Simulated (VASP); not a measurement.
# Band-edge properties of BaH2, part 9 of 11

Wanted: where the band edges of BaH2 lie, how heavy the carriers are and how strain moves the gap. The cell is generated by rule, not measured, and may not be a known phase.

VASP 6.6.1, plane waves and PAW; the level of theory is named at each step.

So far, least gap on mesh and path (eV): step 3 (bands on a dense mesh) 1.41; step 8 (k-mesh 8×8×6, points per path segment 16) 1.41; step 10 (k-mesh 8×8×6, points per path segment 16, strain hydrostatic …) 1.35; step 16 (k-mesh 8×8×6, points per path segment 16, strain along x 0.5 %) 1.43; step 18 (k-mesh 8×8×6, points per path segment 16, strain along y -0.5 %) 1.38.

### Step 19. Strained cell, atoms relaxed

Level of this step: PBEsol; plane waves and PAW (Ba_sv, H); invented cell (VASP).

Input file INCAR:

```
SYSTEM = BaH2
PREC = Accurate
ENCUT = 400
EDIFF = 1E-06
NELM = 100
ISMEAR = 0
SIGMA = 0.02
LREAL = .FALSE.
ALGO = Normal
GGA = PS
NBANDS = 12
LORBIT = 11
LWAVE = .FALSE.
LCHARG = .FALSE.
KPAR = 4
IBRION = 2
NSW = 30
ISIF = 2
EDIFFG = -0.003
```

Input file POSCAR:

```
BaH2
1.0
    3.8890879980      0.0000000000      0.0000000000
   -1.9445439990      3.3848892480      0.0000000000
    0.0000000000      0.0000000000      6.0754300000
Ba H
1 2
Direct
    0.0000000000      0.0000000000      0.0000000000
    0.3333333330      0.6666666670      0.1933749905
    0.6666666670      0.3333333330      0.8066250095
```

Input file KPOINTS:

```
Automatic mesh
0
Gamma
8 8 6
0 0 0
```

Potentials, in the order of the species: Ba_sv and H (PBE family, release 64).

Launch:

```console
mpirun -np 4 vasp_std
```

The log of the run:

```text
[... set-up lines as in an earlier step ...]
 entering main loop
       N       E                     dE             d eps       ncg     rms          rms(c)
DAV:   1     0.547755503390E+02    0.54776E+02   -0.42610E+03  2736   0.662E+02
DAV:   2    -0.687265886523E+01   -0.61648E+02   -0.58546E+02  3528   0.138E+02
DAV:   3    -0.103472713583E+02   -0.34746E+01   -0.34575E+01  3608   0.365E+01
DAV:   4    -0.104433948685E+02   -0.96124E-01   -0.96077E-01  3772   0.547E+00
[...]
DAV:  12    -0.913079955422E+01   -0.28453E-04   -0.15865E-04  3408   0.545E-02    0.363E-03
DAV:  13    -0.913080534481E+01   -0.57906E-05   -0.14519E-05  3160   0.174E-02    0.608E-03
DAV:  14    -0.913080585913E+01   -0.51432E-06   -0.12529E-06  3628   0.652E-03
   1 F= -.91308059E+01 E0= -.91308059E+01  d E =-.913081E+01
[... from here on, the cycles between the ionic steps are left out ...]
   2 F= -.91308491E+01 E0= -.91308491E+01  d E =-.432868E-04
   3 F= -.91309422E+01 E0= -.91309422E+01  d E =-.136319E-03
   4 F= -.91309620E+01 E0= -.91309620E+01  d E =-.156167E-03
   5 F= -.91309810E+01 E0= -.91309810E+01  d E =-.175095E-03
   6 F= -.91309832E+01 E0= -.91309832E+01  d E =-.226510E-05
[...]
trial-energy change:   -0.000002  1 .order   -0.000002   -0.000002   -0.000002
 step:   9.2187(harm= 14.1438)  dis= 0.00128  next Energy=    -9.130988 (dE=-0.747E-05)
 reached required accuracy - stopping structural energy minimisation
```

Elapsed: 47 s, on 4 MPI ranks of AMD EPYC 7R43, shared host; peak memory 0.78 GiB; 3.1 min of CPU time.

OUTCAR, selected parts (step 19):

```text
  Total        3.0033340      2.9765979     -0.2360163      0.0000000      0.0017923      0.0000000
  in kB       60.1651443     59.6295445     -4.7280644      0.0000000      0.0359041      0.0000000
  external PRESSURE =      38.3555415 kB  Pullay stress =       0.0000000 kB

 POSITION                                       TOTAL-FORCE (eV/Angst)
 -----------------------------------------------------------------------------------
      3.88909      0.00000      0.00000        -0.000000      0.000000      0.000000
     -0.00000      2.25065      1.16946         0.000000      0.001614     -0.002229
      1.94454      1.13424      4.90597        -0.000000     -0.001614      0.002229
 -----------------------------------------------------------------------------------
    total drift:                                0.000000      0.000000     -0.000000

  FREE ENERGIE OF THE ION-ELECTRON SYSTEM (eV)
  ---------------------------------------------------
  free  energy   TOTEN  =        -9.1309832191 eV

  energy  without entropy=       -9.1309832191  energy(sigma->0) =       -9.13098322

[... 2 parts as in an earlier step ...]

[... 2 further parts left out ...]
[key lines of the parts left out:]
E-fermi :  -0.7394
```

### Step 20. Bands of the strained cell

Edit INCAR of step 19 so:

```diff
@@ -10,3 +10,3 @@
 GGA = PS
-NBANDS = 12
+NBANDS = 19
 LORBIT = 11
@@ -15,5 +15,2 @@
 KPAR = 4
-IBRION = 2
-NSW = 30
 ISIF = 2
-EDIFFG = -0.003
```

Input file POSCAR:

```
BaH2
1.0
    3.8890879980      0.0000000000      0.0000000000
   -1.9445439990      3.3848892480      0.0000000000
    0.0000000000      0.0000000000      6.0754300000
Ba H
1 2
Direct
    0.0000000000      0.0000000000      0.0000000000
    0.3324558815      0.6649117640      0.1924903766
    0.6675441185      0.3350882360      0.8075096234
```

KPOINTS is that of step 19.

Input file KPOINTS_OPT:

```
Line mode
16
Line-mode
Reciprocal
  0.00000000   0.00000000   0.00000000 GAMMA
 -0.66501242   0.33250621   0.00000000 X

 -0.66501242   0.33250621   0.00000000 X
 -0.50000000   0.00000000   0.00000000 S

 -0.50000000   0.00000000   0.00000000 S
 -0.50000000   0.00000000   0.50000000 R

 -0.50000000   0.00000000   0.50000000 R
 -0.66501242   0.33250621   0.50000000 A

 -0.66501242   0.33250621   0.50000000 A
  0.00000000   0.00000000   0.50000000 Z

  0.00000000   0.00000000   0.50000000 Z
  0.00000000   0.00000000   0.00000000 GAMMA

  0.00000000   0.00000000   0.00000000 GAMMA
  0.00000000  -0.50000000   0.00000000 Y

  0.00000000  -0.50000000   0.00000000 Y
 -0.33498758  -0.33250621   0.00000000 X1

 -0.33498758  -0.33250621   0.00000000 X1
 -0.33498758  -0.33250621   0.50000000 A1

 -0.33498758  -0.33250621   0.50000000 A1
  0.00000000  -0.50000000   0.50000000 T

  0.00000000  -0.50000000   0.50000000 T
  0.00000000  -0.50000000   0.00000000 Y

  0.00000000   0.00000000   0.50000000 Z
  0.00000000  -0.50000000   0.50000000 T
```

Launch:

```console
mpirun -np 4 vasp_std
```

The log of the run:

```text
[... set-up lines as in an earlier step ...]
 entering main loop
       N       E                     dE             d eps       ncg     rms          rms(c)
DAV:   1     0.460695883340E+02    0.46070E+02   -0.39828E+03  4332   0.417E+02
DAV:   2    -0.781222343592E+01   -0.53882E+02   -0.50481E+02  5920   0.105E+02
DAV:   3    -0.104015129104E+02   -0.25893E+01   -0.25740E+01  5566   0.211E+01
DAV:   4    -0.104538306802E+02   -0.52318E-01   -0.52290E-01  5685   0.274E+00
[...]
DAV:  11    -0.913096792326E+01   -0.45678E-03   -0.41511E-04  5194   0.686E-02    0.365E-02
DAV:  12    -0.913098142280E+01   -0.13500E-04   -0.15154E-04  4809   0.416E-02    0.309E-03
DAV:  13    -0.913098211168E+01   -0.68888E-06   -0.42054E-06  5185   0.789E-03
   1 F= -.91309821E+01 E0= -.91309821E+01  d E =-.203412E-11
 Start KPOINTS_OPT (optional k-point list driver)
k-point batch [1-114\192]
       N       E                     dE             ncg
DAV:   1    -0.996169245184E+04   -0.38572E+05     4332
DAV:   2    -0.159975667194E+05   -0.60359E+04     5867
DAV:   3    -0.163034122751E+05   -0.30585E+03     5554
DAV:   4    -0.163099804066E+05   -0.65681E+01     5586
DAV:   5    -0.163101149736E+05   -0.13457E+00     5177
DAV:   6    -0.163101185903E+05   -0.36167E-02     5399
DAV:   7    -0.163101186883E+05   -0.97941E-04     4599
DAV:   8    -0.163101186906E+05   -0.23826E-05     3442
DAV:   9    -0.163101186908E+05   -0.17169E-06     2805
k-point batch [115-192\192]
       N       E                     dE             ncg
DAV:   1    -0.203855265129E+04   -0.32060E+05     2964
DAV:   2    -0.597640270934E+04   -0.39379E+04     4079
DAV:   3    -0.616157508324E+04   -0.18517E+03     3715
DAV:   4    -0.616529286237E+04   -0.37178E+01     3869
DAV:   5    -0.616537373776E+04   -0.80875E-01     3529
DAV:   6    -0.616537602460E+04   -0.22868E-02     3762
DAV:   7    -0.616537608761E+04   -0.63007E-04     3168
DAV:   8    -0.616537608921E+04   -0.16005E-05     2460
DAV:   9    -0.616537608932E+04   -0.11359E-06     1971
```

The job ended after 58 s (4 MPI ranks; peak memory 1.1 GiB).

OUTCAR, selected parts (step 20):

```text
  Total        3.0052449      2.9769286     -0.2372054      0.0000000      0.0013999      0.0000000
  in kB       60.2034247     59.6361694     -4.7518850      0.0000000      0.0280444      0.0000000
  external PRESSURE =      38.3625697 kB  Pullay stress =       0.0000000 kB

 POSITION                                       TOTAL-FORCE (eV/Angst)
 -----------------------------------------------------------------------------------
      0.00000      0.00000      0.00000         0.000000      0.000000      0.000000
     -0.00000      2.25065      1.16946        -0.000000      0.001477     -0.002188
      1.94454      1.13424      4.90597         0.000000     -0.001477      0.002188
 -----------------------------------------------------------------------------------
    total drift:                               -0.000000      0.000000     -0.000000

  FREE ENERGIE OF THE ION-ELECTRON SYSTEM (eV)
  ---------------------------------------------------
  free  energy   TOTEN  =        -9.1309821117 eV

  energy  without entropy=       -9.1309821117  energy(sigma->0) =       -9.13098211

[... 2 parts as in an earlier step ...]

[... 1 further part left out ...]
[key lines of the parts left out:]
E-fermi :  -0.8423
```

Electronic bands along the path, in eV, zero at the valence-band top; v1 is the highest filled band, c1 the lowest empty one:

```csv
point,v2,v1,c1,c2,c3,c4
Γ,-3.02,-0.22,1.86,3.68,3.74,6.38
0.47 of the way,-1.76,-1.30,2.84,2.87,4.79,5.44
X,-1.22,-1.20,3.15,3.19,4.15,6.55
0.53 of the way,-2.00,-0.46,2.08,3.90,4.25,6.67
S,-2.36,-0.12,1.65,3.73,5.23,6.04
0.53 of the way,-2.39,-0.06,1.54,4.16,5.15,5.98
R,-2.41,0.00,1.43,4.95,5.08,5.31
0.47 of the way,-2.06,-0.40,1.88,4.15,5.07,6.12
A,-1.26,-1.24,3.00,3.05,5.26,6.80
0.47 of the way,-1.61,-1.29,2.39,4.08,4.51,5.44
Z,-2.81,-0.72,3.24,3.69,3.76,4.46
0.53 of the way,-2.93,-0.46,2.34,3.68,3.75,5.82
Γ,-3.02,-0.22,1.86,3.68,3.74,6.38
0.47 of the way,-2.08,-1.06,2.50,3.08,5.01,5.86
Y,-2.35,-0.14,1.64,3.71,5.27,6.05
0.53 of the way,-1.89,-0.56,2.21,3.93,4.09,6.55
X1,-1.22,-1.20,3.15,3.19,4.15,6.55
0.53 of the way,-1.24,-1.22,3.07,3.11,4.60,7.14
A1,-1.26,-1.24,3.00,3.05,5.26,6.80
0.47 of the way,-1.95,-0.51,2.02,3.98,5.09,6.25
T,-2.40,-0.01,1.43,4.93,5.12,5.29
0.53 of the way,-2.37,-0.08,1.55,4.04,5.20,6.03
Y,-2.35,-0.14,1.64,3.71,5.27,6.05
jump to Z,-2.81,-0.72,3.24,3.69,3.76,4.46
0.53 of the way,-1.91,-1.12,2.31,4.18,4.89,5.31
T,-2.40,-0.01,1.43,4.93,5.12,5.29
```

Of the projections kept (Ba, H), the largest for each band there; the rest of the weight can lie on other orbitals:

```csv
point,v2,v1,c1,c2,c3,c4
Γ,H 0.62,H 0.80,Ba 0.98,Ba 0.99,Ba 0.99,Ba 1.00
X,H 0.61,H 0.61,Ba 0.99,Ba 0.99,Ba 0.99,Ba 0.94
S,H 0.58,H 0.72,Ba 0.97,Ba 0.99,Ba 0.99,H 0.53
R,H 0.58,H 0.73,Ba 0.98,Ba 0.99,Ba 0.98,Ba 0.95
A,H 0.61,H 0.61,Ba 0.99,Ba 0.98,Ba 1.00,Ba 0.95
Z,H 0.61,H 0.76,Ba 0.96,Ba 0.99,Ba 0.99,H 0.97
```

The electronic bands as a text plot (rows in eV, shown from -3.0 to 7.4 only; labels by their first letter):

```
    7.2 |+  + + +++         +  +      +   ++ ++ +++           ++
    6.8 |  +   ++ +       ++ +       +    +  + ++  ++        + +
    6.3 |++   ++++ +     +  +   ++++++++  ++  ++     +     ++
    5.9 |    +      +++ +    ++ +   +   ++  +           +++ +++
    5.5 |  ++          +      +++        +++       +  ++  + + +++
    5.0 |          ++++++++++  + + +        +     + ++++++ + ++++
    4.6 |  ++     +   + +    ++   +     +    +   +    +       ++
    4.2 | +  +++++   +   +    + +      +      +++    +  +   ++
    3.7 |++   +  ++++        + ++++++++    ++++     +    +++
    3.3 |  + + ++         +++    ++    ++++    +++         ++
    2.9 |   ++ ++          +    +  +           +  ++        +
    2.4 |  +  +  +        + ++++    +   ++    +     +        +
    2.0 |++       +      +           +++  +  +       +        ++
    1.5 |          ++++++                  ++         +++++     +
    1.1 |
    0.7 |
    0.2 |
   -0.2 |*        *******           ***    ***       ******     *
   -0.6 | *      *       *       ***   *  *   *     *      *   *
   -1.1 |  *  ***         ****  *       **     *****        ***
   -1.5 |   ******        *** **               *    *
   -1.9 |   *     *      *   * *         **   *      *       **
   -2.4 |  *       ******       *       *  ***        ***** *  **
   -2.8 |**                      *******                   *
         Γ      X  S   R   A      Z  Γ      Y  X   A   T Y|Z    T
```

The path shows a nearly direct (within 0.01 eV) gap of 1.43 eV (valence top at R, conduction bottom at T).

### Step 21. Strained cell, atoms relaxed

Edit INCAR of step 20 so:

```diff
@@ -10,3 +10,3 @@
 GGA = PS
-NBANDS = 19
+NBANDS = 12
 LORBIT = 11
@@ -15,2 +15,5 @@
 KPAR = 4
+IBRION = 2
+NSW = 30
 ISIF = 2
+EDIFFG = -0.003
```

Input file POSCAR:

```
BaH2
1.0
    3.8890879980      0.0000000000      0.0000000000
   -1.9445439990      3.3680490030      0.0000000000
    0.0000000000      0.0000000000      6.0450528500
Ba H
1 2
Direct
    0.0000000000      0.0000000000      0.0000000000
    0.3333333330      0.6666666670      0.1933749905
    0.6666666670      0.3333333330      0.8066250095
```

KPOINTS is that of step 20.

Launch:

```console
mpirun -np 4 vasp_std
```

The log of the run:

```text
[... set-up lines as in an earlier step ...]
 entering main loop
       N       E                     dE             d eps       ncg     rms          rms(c)
DAV:   1     0.535472271250E+02    0.53547E+02   -0.42201E+03  1208   0.656E+02
DAV:   2    -0.697965443342E+01   -0.60527E+02   -0.57345E+02  1600   0.137E+02
DAV:   3    -0.103579487634E+02   -0.33783E+01   -0.33605E+01  1644   0.358E+01
DAV:   4    -0.104423561032E+02   -0.84407E-01   -0.84370E-01  1672   0.520E+00
[...]
DAV:  12    -0.911600669717E+01   -0.27424E-04   -0.15895E-04  1476   0.545E-02    0.334E-03
DAV:  13    -0.911601184864E+01   -0.51515E-05   -0.12621E-05  1384   0.165E-02    0.562E-03
DAV:  14    -0.911601237931E+01   -0.53067E-06   -0.11333E-06  1588   0.624E-03
   1 F= -.91160124E+01 E0= -.91160124E+01  d E =-.911601E+01
[...]
2 F= -.91160298E+01 E0= -.91160298E+01  d E =-.174232E-04
[...]
3 F= -.91160688E+01 E0= -.91160688E+01  d E =-.564102E-04
[...]
4 F= -.91160935E+01 E0= -.91160935E+01  d E =-.811294E-04
[...]
reached required accuracy - stopping structural energy minimisation
```

Elapsed: 25 s, on 4 MPI ranks; peak memory 0.67 GiB; 96 s of CPU time.

Parts of OUTCAR (step 21):

```text
  Total        3.0630925      3.0630925     -0.2478145      0.0000000     -0.0000000     -0.0000000
  in kB       61.9789785     61.9789784     -5.0143087      0.0000000     -0.0000000     -0.0000000
  external PRESSURE =      39.6478827 kB  Pullay stress =       0.0000000 kB

 POSITION                                       TOTAL-FORCE (eV/Angst)
 -----------------------------------------------------------------------------------
      3.88909      0.00000      0.00000         0.000000      0.000000      0.000000
     -0.00000      2.24537      1.17558         0.000000      0.000000     -0.001278
      1.94454      1.12268      4.86948        -0.000000      0.000000      0.001278
 -----------------------------------------------------------------------------------
    total drift:                                0.000000     -0.000000     -0.000000

  FREE ENERGIE OF THE ION-ELECTRON SYSTEM (eV)
  ---------------------------------------------------
  free  energy   TOTEN  =        -9.1160935087 eV

  energy  without entropy=       -9.1160935087  energy(sigma->0) =       -9.11609351

[... 2 parts as in an earlier step ...]

[... 2 further parts left out ...]
[key lines of the parts left out:]
E-fermi :  -0.7020
```

[end of part 9 of 11]

[Lines on the potential files, build, host, timing and source positions are cut from VASP's logs without a mark.]

[Logs are printed without paths, hosts, clocks, repeated set-up lines and the standing remarks that a program may print on its own settings, such as how far it seeks lower states.]

[Hosts, paths, dates, database ids (printed as entryN), source tags and the programs' standing remarks are cut or masked in the printed files.]

[In band tables of VASP the shares of atoms and orbitals are scaled to a sum of 1 inside the atoms' spheres.]
